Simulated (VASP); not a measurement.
# Sr3CaTi4O12 (P1) in VASP: single point with PBEsol

Aim: the single point of Sr3CaTi4O12 with PBEsol.

Program: VASP 6.6.1. These are calculated values, not measurements. Logs are shortened: lines on timing, memory, paths and dates and some standing lists are left out, and cuts for length are marked.

### Step 1. The cell of the first run

The typed cell holds 40 atoms: a = 7.757 Å, b = 7.757 Å, c = 7.757 Å, α = 90.00°, β = 90.00°, γ = 90.00°.

### Step 2. Single point, PBEsol

File INCAR:

```
ALGO     = Normal         # electronic algorithm
EDIFF    = 1E-7           # SCF threshold, eV
ENCUT    = 520            # plane-wave cutoff, eV
GGA      = PS             # functional
ISIF     = 2              # what is computed and relaxed
ISMEAR   = -1             # smearing method
ISYM     = 0            
LASPH    = T              # aspherical terms in the spheres
LCHARG   = F              # write CHGCAR
LREAL    = Auto         
LWAVE    = F              # write WAVECAR
NBANDS   = 186            # bands
NELM     = 60             # most SCF steps
PREC     = Accurate       # precision mode
SIGMA    = 0.05           # smearing width, eV
```

File KPOINTS:

```
Automatic mesh
0
Gamma
  1 1 1
  0.25 0.25 0.25
```

File POSCAR:

```
Sr3CaTi4O12
1.0
    7.7565565256      0.0000000000      0.0000000000
    0.0000000000      7.7565565256      0.0000000000
    0.0000000000      0.0000000000      7.7565565256
Ca Sr Ti O
2 6 8 24
Direct
    0.0131510000      0.0142210000      0.0179850000
    0.0135660000      0.0139010000      0.5182270000
    0.0008780000      0.5079100000      0.0033640000
    0.0006100000      0.5068430000      0.5040410000
    0.5049170000      0.0018400000      0.0040310000
    0.5065090000      0.0018030000      0.5031480000
    0.5036750000      0.5059870000      0.0027420000
    0.5044730000      0.5048230000      0.5027900000
    0.2539900000      0.2544220000      0.2562690000
    0.2533200000      0.2551400000      0.7563360000
    0.2518190000      0.7581910000      0.2547640000
    0.2512170000      0.7572060000      0.7565130000
    0.7561050000      0.2523700000      0.2565000000
    0.7571830000      0.2530170000      0.7548320000
    0.7555670000      0.7579430000      0.2536020000
    0.7566220000      0.7568440000      0.7536800000
    0.2188570000      0.2662950000      0.9979760000
    0.2649600000      0.2203260000      0.4979000000
    0.2614760000      0.7255810000      0.9965210000
    0.2225670000      0.7775550000      0.4963480000
    0.7764420000      0.2236700000      0.9964560000
    0.7240400000      0.2628260000      0.4964380000
    0.7286720000      0.7625890000      0.9949600000
    0.7610630000      0.7297890000      0.4948710000
    0.9965640000      0.2174530000      0.2733310000
    0.9969520000      0.2640360000      0.7190540000
    0.9955350000      0.7715320000      0.2225920000
    0.9957880000      0.7251770000      0.7610490000
    0.4955300000      0.2650580000      0.2255270000
    0.4957350000      0.2268280000      0.7693950000
    0.4939050000      0.7298080000      0.2626140000
    0.4941940000      0.7678670000      0.7301510000
    0.2626080000      0.9981740000      0.2192060000
    0.2162990000      0.9981320000      0.7732380000
    0.2252160000      0.4969610000      0.2692730000
    0.2637530000      0.4969720000      0.7256390000
    0.7237010000      0.9969160000      0.2610250000
    0.7702880000      0.9969840000      0.7224490000
    0.7666620000      0.4953150000      0.2300430000
    0.7287490000      0.4954090000      0.7628530000
```

Potentials or basis: VASP PAW PBE potentials, release 64 (Ca_sv, Sr_sv, Ti_sv, O).

On the command line:

```bash
cat potpaw_PBE.64/Ca_sv/POTCAR potpaw_PBE.64/Sr_sv/POTCAR potpaw_PBE.64/Ti_sv/POTCAR potpaw_PBE.64/O/POTCAR > POTCAR
mpirun -np 1 vasp_std > vasp.out
```

OUTCAR:

```text
EDIFF = 1E-7
   ENCUT = 520
   GGA = PS
   ISIF = 2
   ISMEAR = -1
   ISYM = 0
   LASPH = T
   LREAL = Auto
   NELM = 60
   PREC = Accurate

 ion  position               nearest neighbor table
   1  0.013  0.014  0.018-  21 2.46  27 2.47  34 2.47  33 2.49  17 2.53  25 2.53   5 3.82   3 3.83
                             3 3.93   5 3.94
   2  0.014  0.014  0.518-  20 2.45  38 2.47  25 2.47  26 2.49  18 2.53  34 2.53   4 3.83   6 3.83
                             4 3.94   6 3.94
   3  0.001  0.508  0.003-  17 2.52  28 2.52  39 2.53  19 2.63  27 2.66  35 2.70  21 2.81  40 2.82
                            23 2.89  26 2.91  36 2.97  25 3.08  16 3.33  15 3.34  12 3.34  14 3.35
   4  0.001  0.507  0.504-  26 2.52  35 2.52  24 2.54  28 2.62  36 2.67  20 2.72  39 2.80  22 2.86
                            25 2.87  40 2.91  27 3.00  18 3.02  16 3.33  13 3.34  15 3.34  14 3.35
   5  0.505  0.002  0.004-  33 2.51  30 2.52  23 2.54  37 2.62  29 2.67  21 2.72  32 2.80  19 2.86
                            34 2.87  31 2.91  38 3.00  17 3.02  15 3.33  12 3.34  16 3.35  11 3.35
   6  0.507  0.002  0.503-  37 2.52  18 2.53  32 2.53  22 2.64  38 2.66  30 2.71  20 2.81  31 2.82
                            24 2.89  33 2.90  29 2.97  34 3.08  15 3.33  16 3.34  11 3.34  13 3.34
   7  0.504  0.506  0.003-  19 2.54  29 2.55  40 2.55  23 2.65  31 2.66  39 2.70  30 2.82  36 2.84
                            17 2.89  32 2.93  35 2.99  21 3.05  10 3.35  12 3.36  16 3.37  14 3.38
   8  0.504  0.505  0.503-  22 2.54  36 2.55  31 2.55  24 2.65  40 2.66  32 2.70  35 2.82  29 2.84
                            18 2.88  39 2.94  30 2.99  20 3.04   9 3.35  13 3.36  15 3.37  11 3.38
   9  0.254  0.254  0.256-  29 1.89  18 1.89  35 1.90  33 2.01  25 2.02  17 2.02   8 3.35   6 3.37
[... 11 lines left out ...]
  15  0.756  0.758  0.254-  37 1.87  27 1.88  24 1.88  23 2.02  31 2.04  39 2.05   6 3.33   5 3.33
                             3 3.34   4 3.34   8 3.37   7 3.38
  16  0.757  0.757  0.754-  28 1.87  38 1.88  23 1.88  24 2.02  40 2.04  32 2.05   3 3.33   4 3.33
                             6 3.34   5 3.35   7 3.37   8 3.38
  17  0.219  0.266  0.998-  10 1.90   9 2.02   3 2.52   1 2.53   7 2.89   5 3.02
  18  0.265  0.220  0.498-   9 1.89  10 2.02   6 2.53   2 2.53   8 2.88   4 3.02
  19  0.261  0.726  0.997-  12 1.88  11 2.02   7 2.54   3 2.63   5 2.86
  20  0.223  0.778  0.496-  11 1.89  12 2.04   2 2.45   4 2.72   6 2.81   8 3.04
  21  0.776  0.224  0.996-  14 1.89  13 2.04   1 2.46   5 2.72   3 2.81   7 3.05
  22  0.724  0.263  0.496-  13 1.88  14 2.02   8 2.54   6 2.64   4 2.86
  23  0.729  0.763  0.995-  16 1.88  15 2.02   5 2.54   7 2.65   3 2.89
  24  0.761  0.730  0.495-  15 1.88  16 2.02   4 2.54   8 2.65   6 2.89
  25  0.997  0.217  0.273-  13 1.89   9 2.02   2 2.47   1 2.53   4 2.87   3 3.08
  26  0.997  0.264  0.719-  14 1.88  10 2.01   2 2.49   4 2.52   3 2.91
  27  0.996  0.772  0.223-  15 1.88  11 2.01   1 2.47   3 2.66   4 3.00
  28  0.996  0.725  0.761-  16 1.87  12 2.00   3 2.52   4 2.62
  29  0.496  0.265  0.226-   9 1.89  13 2.04   7 2.55   5 2.67   8 2.84   6 2.97
  30  0.496  0.227  0.769-  10 1.90  14 2.04   5 2.52   6 2.71   7 2.82   8 2.99
  31  0.494  0.730  0.263-  11 1.89  15 2.04   8 2.55   7 2.66   6 2.82   5 2.91
  32  0.494  0.768  0.730-  12 1.90  16 2.05   6 2.53   8 2.70   5 2.80   7 2.93
  33  0.263  0.998  0.219-  11 1.88   9 2.01   1 2.49   5 2.51   6 2.90
  34  0.216  0.998  0.773-  12 1.89  10 2.02   1 2.47   2 2.53   5 2.87   6 3.08
  35  0.225  0.497  0.269-   9 1.90  11 2.04   4 2.52   3 2.70   8 2.82   7 2.99
  36  0.264  0.497  0.726-  10 1.89  12 2.04   8 2.55   4 2.67   7 2.84   3 2.97
  37  0.724  0.997  0.261-  15 1.87  13 2.00   6 2.52   5 2.62
  38  0.770  0.997  0.722-  16 1.88  14 2.00   2 2.47   6 2.66   5 3.00
  39  0.767  0.495  0.230-  13 1.90  15 2.05   3 2.53   7 2.70   4 2.80   8 2.94
  40  0.729  0.495  0.763-  14 1.89  16 2.04   7 2.55   8 2.66   3 2.82   4 2.91

IMPORTANT INFORMATION: All symmetrisations will be switched off!
NOSYMM: (Re-)initialisation of all symmetry stuff for point group C_1.

----------------------------------------------------------------------------------------

                                     Primitive cell

  volume of cell :     466.6668

  direct lattice vectors                    reciprocal lattice vectors
     7.756556526  0.000000000  0.000000000     0.128923189  0.000000000  0.000000000
     0.000000000  7.756556526  0.000000000     0.000000000  0.128923189  0.000000000
     0.000000000  0.000000000  7.756556526     0.000000000  0.000000000  0.128923189

  length of vectors
     7.756556526  7.756556526  7.756556526     0.128923189  0.128923189  0.128923189

  position of ions in fractional coordinates (direct lattice)
     0.013151000  0.014221000  0.017985000
     0.013566000  0.013901000  0.518227000
     0.000878000  0.507910000  0.003364000
     0.000610000  0.506843000  0.504041000
     0.504917000  0.001840000  0.004031000
     0.506509000  0.001803000  0.503148000
[... 32 lines left out ...]
     0.766662000  0.495315000  0.230043000
     0.728749000  0.495409000  0.762853000

  ion indices of the primitive-cell ions
   primitive index   ion index
                 1           1
                 2           2
                 3           3
                 4           4
                 5           5
                 6           6
[... 32 lines left out ...]
                39          39
                40          40

----------------------------------------------------------------------------------------

 KPOINTS: Automatic mesh

Automatic generation of k-mesh.
 Grid dimensions read from file:
 generate k-points for:    1    1    1

 Generating k-lattice:

  Cartesian coordinates                     Fractional coordinates (reciprocal lattice)
     0.128923189  0.000000000  0.000000000     1.000000000  0.000000000  0.000000000
     0.000000000  0.128923189  0.000000000     0.000000000  1.000000000  0.000000000
     0.000000000  0.000000000  0.128923189     0.000000000  0.000000000  1.000000000

  Length of vectors
     0.128923189  0.128923189  0.128923189

  Shift w.r.t. Gamma in fractional coordinates (k-lattice)
     0.250000000  0.250000000  0.250000000

 Subroutine IBZKPT returns following result:
 ===========================================

 Found      4 irreducible k-points:

 Following reciprocal coordinates:
            Coordinates               Weight
  0.250000  0.250000  0.250000      2.000000
 -0.250000  0.250000  0.250000      2.000000
 -0.250000 -0.250000  0.250000      2.000000
  0.250000 -0.250000  0.250000      2.000000
   k-points           NKPTS =      4   k-points in BZ     NKDIM =      4   number of bands    NBANDS=    186
   number of dos      NEDOS =    301   number of ions     NIONS =     40
   total plane-waves  NPLWV = 216000
   dimension x,y,z NGX =    60 NGY =   60 NGZ =   60
   dimension x,y,z NGXF=   120 NGYF=  120 NGZF=  120
   ions per type =               2   6   8  24
   NGX,Y,Z   is equivalent  to a cutoff of  12.86, 12.86, 12.86 a.u.
   NGXF,Y,Z  is equivalent  to a cutoff of  25.72, 25.72, 25.72 a.u.
 SYSTEM =  unknown system
   PREC   = accura    normal or accurate (medium, high low for compatibility)
   ISTART =      0    job   : 0-new  1-cont  2-samecut
   ICHARG =      2    charge: 1-file 2-atom 10-const
   ISPIN  =      1    spin polarized calculation?
   LNONCOLLINEAR =      F non collinear calculations
   LSORBIT =      F    spin-orbit coupling
   LASPH  =      T    aspherical Exc in radial PAW
   ENCUT  =  520.0 eV  38.22 Ry    6.18 a.u.  14.42 14.42 14.42*2*pi/ulx,y,z
   NELM   =     60;   NELMIN=  2; NELMDL= -5     # of ELM steps
   EDIFF  = 0.1E-06   stopping-criterion for ELM
   LREAL  =      T    real-space projection
   EDIFFG = 0.1E-05   stopping-criterion for IOM
   NSW    =      0    number of steps for IOM
   IBRION =     -1    ionic relax: 0-MD 1-quasi-New 2-CG
   NFREE  =      0    steps in history (QN), initial steepest desc. (CG)
   ISIF   =      2    stress and relaxation
   ISYM   =      0    0-nonsym 1-usesym 2-fastsym
   POTIM  = 0.5000    time-step for ionic-motion
   TEBEG  =    0.0;   TEEND  =   0.0 temperature during run
   PSTRESS=    0.0 pullay stress
   NELECT =     320.0000    total number of electrons
   NUPDOWN=      -1.0000    fix difference up-down
   EMIN   =  10.00;   EMAX   =-10.00  energy-range for DOS
   EFERMI =   0.00;   METHOD = LEGACY
   ISMEAR =    -1;   SIGMA  =   0.05  broadening in eV -4-tet -1-fermi 0-gaus
   EFERMI_NEDOS =   21; number of points for ismear=-14 and -15
   IALGO  =     38    algorithm
   IMIX   =      4    mixing-type and parameters
     AMIX     =   0.40;   BMIX     =  1.00
     AMIX_MAG =   1.60;   BMIX_MAG =  1.00
  volume/ion in A,a.u.               =      11.67        78.73
  Fermi-wavevector in a.u.,A,eV,Ry     =   1.443630  2.728065 28.355456  2.084067
  Thomas-Fermi vector in A             =   2.562016
   LORBIT       =      0    0 simple, 1 ext, 2 COOP (PROOUT), +10 PAW based schemes
   GGA     = PS    functional components
   LHFCALC =     F    Hartree Fock is set to
   AEXX    =    0.0000 exact exchange contribution
   IVDW    =     0    specifies the selected vdW correction
   LEPSILON=     F    determine dielectric tensor
   LRPA    =     F    only Hartree local field effects (RPA)
 non-spin polarized calculation
  energy-cutoff  :      520.00
  volume of cell :      466.67
 maximum number of plane-waves:     12554
 NGX is ok and might be reduce to    60
   NGX = 29   NGY = 29   NGZ = 29

 number of electron     319.9999941 magnetization

 Free energy of the ion-electron system (eV)
  ---------------------------------------------------
  ext. energy  EPLUGINS =         0.00000000
  ---------------------------------------------------
  free energy    TOTEN  =      -336.38741847 eV

  energy without entropy =     -336.38741847  energy(sigma->0) =     -336.38741847

 E-fermi :   5.0109     XC(G=0): -11.5697

 val. band max:        3.7255855600   @ k =   0.2500  -0.2500   0.2500
 cond. band min:       6.5794971701   @ k =   0.2500  -0.2500   0.2500
 fundamental gap:      2.8539116102
 Fermi energy:         5.0109056077

 k-point     1 :       0.2500    0.2500    0.2500
  band No.  band energies     occupation
      1     -52.0381      2.00000
      2     -52.0348      2.00000
      3     -52.0243      2.00000
      4     -52.0216      2.00000
      5     -52.0158      2.00000
      6     -52.0073      2.00000
[... 689 lines left out ...]
    171       7.6670      0.00000
    172       7.6920      0.00000
 [bands above 172 left out]

------------------------ aborting loop because EDIFF is reached ----------------------------------------

  FORCE on cell =-STRESS in cart. coord.  units (eV):
  Direction    XX          YY          ZZ          XY          YZ          ZX
  --------------------------------------------------------------------------------------
  -------------------------------------------------------------------------------------
  Total        2.4159147      2.3081336      2.2651396     -0.3939297     -0.2613981     -0.2790835
  in kB        8.2944062      7.9243680      7.7767595     -1.3524538     -0.8974415     -0.9581597
  external PRESSURE =       7.9985113 kB  Pullay stress =       0.0000000 kB

 VOLUME and BASIS-vectors are now :
 -----------------------------------------------------------------------------
  energy-cutoff  :      520.00
  volume of cell :      466.67
      direct lattice vectors                 reciprocal lattice vectors
     7.756556526  0.000000000  0.000000000     0.128923189  0.000000000  0.000000000
     0.000000000  7.756556526  0.000000000     0.000000000  0.128923189  0.000000000
     0.000000000  0.000000000  7.756556526     0.000000000  0.000000000  0.128923189

 POSITION                                       TOTAL-FORCE (eV/Angst)
 -----------------------------------------------------------------------------------
      0.10201      0.11031      0.13950        -0.034944     -0.008271     -0.019254
      0.10523      0.10782      4.01966        -0.031600     -0.005244     -0.030188
      0.00681      3.93963      0.02609        -0.015062     -0.036539     -0.018773
      0.00473      3.93136      3.90962        -0.004404     -0.035656     -0.020477
      3.91642      0.01427      0.03127         0.006177      0.005328     -0.019599
      3.92877      0.01399      3.90270        -0.018824      0.009518     -0.011811
[... 32 lines left out ...]
      5.94666      3.84194      1.78434         0.005416      0.074530      0.026228
      5.65258      3.84267      5.91711         0.031464      0.060308      0.010950
 -----------------------------------------------------------------------------------
    total drift:                                0.036552      0.044326      0.042515

  FREE ENERGIE OF THE ION-ELECTRON SYSTEM (eV)
  ---------------------------------------------------
  free  energy   TOTEN  =      -336.3874184699 eV

  energy  without entropy=     -336.3874184698  energy(sigma->0) =     -336.38741847
```

Wall time 49 min (1 thread of AMD EPYC 7R43 (Zen 3), shared host); peak memory 0.58 GiB.

What came out:

```
Free energy            : -336.3874 eV
Pressure               : 0.8 GPa
Largest force          : 0.153 eV/Å
Band gap on the k mesh : 2.85 eV
```

Forces in eV/Å, atoms in the order of the input:
```
Ca  -0.035 -0.008 -0.019
Ca  -0.032 -0.005 -0.030
Sr  -0.015 -0.037 -0.019
Sr  -0.004 -0.036 -0.020
Sr   0.006  0.005 -0.020
Sr  -0.019  0.010 -0.012
Sr  -0.026 -0.039 -0.010
Sr  -0.018 -0.036 -0.014
Ti  -0.071 -0.043 -0.083
Ti  -0.054 -0.047 -0.090
Ti  -0.097 -0.103 -0.059
Ti  -0.077 -0.094 -0.093
Ti  -0.084 -0.064 -0.091
Ti  -0.100 -0.082 -0.065
Ti  -0.066 -0.086 -0.075
Ti  -0.081 -0.065 -0.072
O    0.029 -0.006  0.043
O    0.006  0.020  0.060
O    0.007  0.041  0.047
O    0.018  0.026  0.060
O    0.021  0.015  0.032
O    0.033  0.009  0.066
O    0.030  0.012  0.053
O    0.012  0.038  0.073
O    0.074  0.001  0.033
O    0.055  0.000  0.028
O    0.058  0.025  0.015
O    0.060  0.046  0.010
O    0.048  0.006  0.026
O    0.054  0.024  0.010
O    0.067  0.033  0.018
O    0.053  0.012  0.033
O    0.001  0.051  0.027
O    0.013  0.034  0.030
O    0.031  0.066  0.007
O    0.009  0.058  0.031
O    0.031  0.057  0.013
O    0.026  0.027  0.018
O    0.005  0.075  0.026
O    0.031  0.060  0.011
```

Stress tensor (GPa, compression positive):
```
 0.83 -0.14 -0.10
-0.14  0.79 -0.09
-0.10 -0.09  0.78
```

Caveat: the PAW data sets were made with another functional, which shifts forces and pressure a little; a shifted mesh leaves out Γ, where band edges can lie.
